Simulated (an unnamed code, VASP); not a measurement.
# CuC2: VASP beside the unnamed code

Wanted: the spread between two codes on one cell, functional and k mesh. The cell is invented: As first built, before any earlier steps moved the atoms: it takes the Si2Ni structure with all of its atoms replaced by other elements, volume scaled by an estimate. It may not be a known or stable phase. The cell comes out of the VASP series on this material, whose earlier steps may have relaxed, scaled or displaced it; both programs get it as it stands.

Program: the unnamed code. Level of theory: plane waves, with VASP 6.6.1 beside it; zone-centre phonons at LDA. Results are calculated unless marked as measured.

**1. The structure**

The structure is cubic, space group Fm-3m (No. 225). The conventional cell has a = 4.695 Å, b = 4.695 Å, c = 4.695 Å, α = 90.00°, β = 90.00°, γ = 90.00°. Cu has 8 C at 2.03 Å nearest. C has 4 Cu at 2.03 Å nearest. As first built, before any earlier steps moved the atoms: sites of the Si2Ni structure (space group 225) filled with other elements, volume scaled by an estimate. Farther neighbours are not listed.

As a file:

```cif
data_structure
_symmetry_space_group_name_H-M 'Fm-3m'
_symmetry_Int_Tables_number 225
_cell_length_a 4.6952
_cell_length_b 4.6952
_cell_length_c 4.6952
_cell_angle_alpha 90.000
_cell_angle_beta 90.000
_cell_angle_gamma 90.000
_cell_volume 103.51
loop_
_atom_site_label
_atom_site_type_symbol
_atom_site_symmetry_multiplicity
_atom_site_Wyckoff_symbol
_atom_site_fract_x
_atom_site_fract_y
_atom_site_fract_z
_atom_site_occupancy
Cu1 Cu 4 a 0.00000 0.00000 0.00000 1
C1 C 8 c 0.25000 0.75000 0.75000 1
```

**2. The unnamed code: zone-centre phonons, LDA**

The unnamed code runs on its default PAW (the set named soft_2) files.

Second derivatives magnify differences that forces hide, and they need a tight electronic threshold.

The input, input.yaml:

```yaml
crystal:
  lattice:
    - [0.0, 2.3476160804, 2.3476160804]
    - [2.3476160804, 0.0, 2.3476160804]
    - [2.3476160804, 2.3476160804, 0.0]
  atoms:
    - { symbol: Cu, position: [0.0, 0.0, 0.0] }
    - { symbol: C, position: [0.25, 0.25, 0.25] }
    - { symbol: C, position: [0.75, 0.75, 0.75] }
hamiltonian:
  xc: lda
  pseudopotentials: { kind: paw }
kpoints:
  mp_grid: { grid: [8, 8, 8] }
scf:
  occupations: { method: fermi_dirac, width: 0.05 }
phonons:
  method: dfpt
  qpoints: [[0, 0, 0]]
```

The run is started by

```
$ dft run input.yaml --threads 4 --pin off --max-ram 9216MiB --backend cpu --events-out ev --progress --plain --runs-dir out
```

Numbers of over 12 decimals in the logs are rounded to 6 here.

Log:

```text
zone centre: on kpoints.mp_grid the ground state, and the responses unless they are solved on pairs of k-points, stand on 59 of the mesh's 512 k-points, reduced under 8 symmetry operations, with k and −k counted as one. Each operation leaves every solved displacement unchanged or reverses it
Engine: dft, aarch64-unknown-linux-gnu
Pseudopotentials: kind: paw
Pseudopotential: Cu, paw, valence charge 19, recommended cutoff 420 eV (normal), Cu.paw
Pseudopotential: C, paw, valence charge 4, recommended cutoff 420 eV (normal), C.paw
Functional definition: SPW92
  exchange = slater_x
  correlation = pw_c
Crystal: 3 atoms, lattice volume = 25.877 Å³
Basis set: ecut = 420 eV, 531 PW (Γ), exchange–correlation on 48×48×48 points (8 copies of the dense FFT grid, shifted against one another)
Bands: 18, of which v1, the nominal top of the filled ones, is band 14 counted from 1 (13 counted from 0)
Symmetry: 48 space group operations
k-points: 59 of 512 (irreducible under 8 space group operations, time reversal used)
Non-local potential: Cu, projectors of the file, l = 0: 3, l = 1: 2, l = 2: 3, l = 3: 1
Non-local potential: C, projectors of the file, l = 0: 2, l = 1: 2, l = 2: 1
PAW form: soft (Blöchl's): semilocal exchange-correlation on the pseudo side does not see the compensation charge
PAW frozen core: Cu, regenerated for the run's functional, and the local potential with it (the file was generated under x = pbe(κ = 0.804, μ = 0.219515), c = pbe(β = 0.066725))
PAW frozen core: C, regenerated for the run's functional, and the local potential with it (the file was generated under x = pbe(κ = 0.804, μ = 0.219515), c = pbe(β = 0.066725))
PAW one-centre angular grid: Cu, 590 points (default); XC on 64 Gauss nodes
PAW one-centre angular grid: C, 110 points (default); XC on 64 Gauss nodes
Initial density: superposition of atomic densities (neutral atoms: chi_scale 0, normalization atom), corrected by the library's trained network
Initial wavefunctions: pseudopotential atomic-orbital guess
Functional: x = slater, c = lda
SCF iter   1: F=—  HF=-7034.298855 eV  |F-HF|=—  |Δ(HF+E_count)|=         —  Δρ=1.13e-2  dr2=3.65e-2  ethr=1.77e-3  ⟨swp⟩=5.4  Hψ=4398  notcnv=0
preconditioner: auto → LDOS  [metal: Δε(μ)=0.008 eV  Ē_g=10.046 eV  σ=0.050 eV  W_gap=0.04  n_scr=14 (ndim 8)  ℏωp=31.8 eV  f_vac=0.015  D(μ)=3.05/eV (n_scr^D=50)  β→1.0]
SCF iter   2: F=—  HF=-7034.307894 eV  |F-HF|=—  |Δ(HF+E_count)|=   9.04e-3  Δρ=2.72e-2  dr2=1.21e-1  ethr=1.35e-4  ⟨swp⟩=2.1  Hψ=2602  notcnv=0
SCF iter   3: F=—  HF=-7034.292082 eV  |F-HF|=—  |Δ(HF+E_count)|=   1.58e-2  Δρ=1.41e-2  dr2=3.63e-2  ethr=1.35e-4  ⟨swp⟩=2.1  Hψ=1621  notcnv=0
SCF iter   4: F=—  HF=-7034.286297 eV  |F-HF|=—  |Δ(HF+E_count)|=   5.79e-3  Δρ=5.41e-4  dr2=1.87e-5  ethr=1.34e-4  ⟨swp⟩=2.6  Hψ=1660  notcnv=0
SCF iter   5: F=—  HF=-7034.286317 eV  |F-HF|=—  |Δ(HF+E_count)|=   2.01e-5  Δρ=9.61e-4  dr2=1.64e-4  ethr=6.94e-8  ⟨swp⟩=2.0  Hψ=1872  notcnv=0
SCF iter   6: F=—  HF=-7034.286296 eV  |F-HF|=—  |Δ(HF+E_count)|=   2.17e-5  Δρ=9.71e-5  dr2=1.43e-6  ethr=6.94e-8  ⟨swp⟩=2.0  Hψ=1634  notcnv=0
SCF iter   7: F=—  HF=-7034.286286 eV  |F-HF|=—  |Δ(HF+E_count)|=   9.88e-6  Δρ=1.58e-5  dr2=4.39e-8  ethr=5.31e-9  ⟨swp⟩=1.1  Hψ=1066  notcnv=0
SCF iter   8: F=—  HF=-7034.286286 eV  |F-HF|=—  |Δ(HF+E_count)|=   6.74e-9  Δρ=6.31e-7  dr2=1.25e-10  ethr=1.62e-10  ⟨swp⟩=2.5  Hψ=1467  notcnv=0
SCF iter   9: F=-7034.286286 eV  HF=-7034.286286 eV  |F-HF|=1.00e-11  |Δ(HF+E_count)|=  3.00e-11  Δρ=2.73e-7  dr2=8.49e-12  ethr=1.00e-12  ⟨swp⟩=5.9  Hψ=4586  notcnv=0
SCF 1 converged in 9 iterations: F = -7034.286286 eV  dr2 = 8.49e-12
  greatest PAW one-centre occupation: 1.000 electrons in one spin orbital (limit 2), on the Cu atom at site 0 (counted from 0), in its partial waves of l = 0
DFPT response loops at Γ: preconditioner auto → Kerker (q_TF=auto, 2.748 Å⁻¹) (partly filled bands, converged f_vac=0.015); β = 1.00, the filter's whole step (`scf.mixing.beta` (0.50) is not read by the response loops under this deck's `scf.mixing.preconditioner`; to damp them name `kerker` or `kerker_dos`, under which they read `scf.mixing.beta`, and type it under 1.00, their step now; both keys bind the ground state too); Broyden in place of MSR1
SCF converged after 9 iterations
Free energy (F): -7034.286286 eV
Harris-Foulkes:  -7034.286286 eV  (|F-HF|=1.00e-11)
Internal energy: -7034.263357 eV  (E = F + TS)
E sigma→0 (E₀):  -7034.274822 eV
Entropy (-TS):   -0.022928 eV (-7.643 meV/atom)
Fermi energy:    13.211769 eV
--- Per-component energies (eV) ---
  E_band       = -410.835252
  E_kinetic    = 461.916697
  E_local      = -4962.633985  (includes V_loc(G=0)·N_el)
  E_nonlocal   = 439.178586
  E_hartree    = 2161.519304
  E_xc         = -183.767033
  E_vxc        = -233.173761  (∫ρ·V_xc dr)
  E_paw        = -1760.729294  (= ΣΔE_a)
  E_vpaw       = -439.161553  (= ΣTr[D̂ρ^β])
  E_aug_tail   = 0.000403  (compensation charges beyond the density's cutoff)
  E_ewald      = -3190.323359
  E_core_change = 0.575325  (= ΣΔE_core)
  E_smearing   = -0.022928  (= −TS)
  E_closure    = -0.000000  (closes the sum)
  Σ components = -7034.286286   (vs F -7034.286286, Δ=0.00e0)
--- Band table (eV; the first three rows and the last of 59) ---
  k-point 0: bands = [... 10 lower, 9.0404, 14.3298, 14.3298, 14.3298, 15.4984, 15.4984, 15.4984, 22.4118]
  k-point 1: bands = [... 10 lower, 9.6791, 13.2331, 13.9605, 13.9605, 15.3877, 15.3877, 15.6333, 22.6466]
  k-point 2: bands = [... 10 lower, 10.0737, 12.2173, 13.0867, 13.0867, 15.1568, 15.1568, 15.3008, 23.3611]
  k-point 58: bands = [... 10 lower, 8.3847, 9.0813, 10.0607, 14.4225, 14.4225, 17.5516, 18.4724, 23.5901]
--- Phonons (Γ-DFPT): 2 representative perturbations + reference, on 59 of 512 k-points (Σ response iterations 6) ---
  k mesh reduced under 8 symmetry operations, with k and −k counted as one. Each operation leaves every solved displacement unchanged or reverses it
  ASR residual: 3.873e-5 → 0.000e0 eV/Å²; symmetrization residual: 2.553e-7 eV/Å²
  ASR residual per site (eV/Å²): 3.87e-5 3.37e-5 3.37e-5
  Γ frequencies (cm⁻¹): -294.53 -294.53 -294.53 0.00 0.00 0.00 391.88 391.88 391.88
  non-analytic LO–TO correction: not included (Born effective charges unavailable; polar crystals: no LO–TO splitting at Γ)
--- Phonons (arbitrary-q DFPT): 1 explicit q-point ---
  q = [0, 0, 0] (of the zone-centre solve; hermiticity 5.19e-8, symmetrization 9.27e-14): -294.53 -294.53 -294.53 -0.00 -0.00 0.00 391.88 391.88 391.88
  sum rule: each row above includes the acoustic sum rule's correction from the zone centre's row sums; it moved no ω² by more than (0.87 cm⁻¹)²
```

Elapsed: 2.6 s, on 4 threads of Arm Neoverse V2, shared host; peak memory 0.39 GiB; 8.6 s of CPU time.

(Part 1 of 2 ends here.)

[Lines on the potential files, build, host, timing and source positions are cut from VASP's logs without a mark.]

[Logs are printed without paths, hosts, clocks, repeated set-up lines and the standing remarks that a program may print on its own settings, such as how far it seeks lower states.]

[Hosts, paths, dates, database ids (printed as entryN), source tags and the programs' standing remarks are cut or masked in the printed files.]
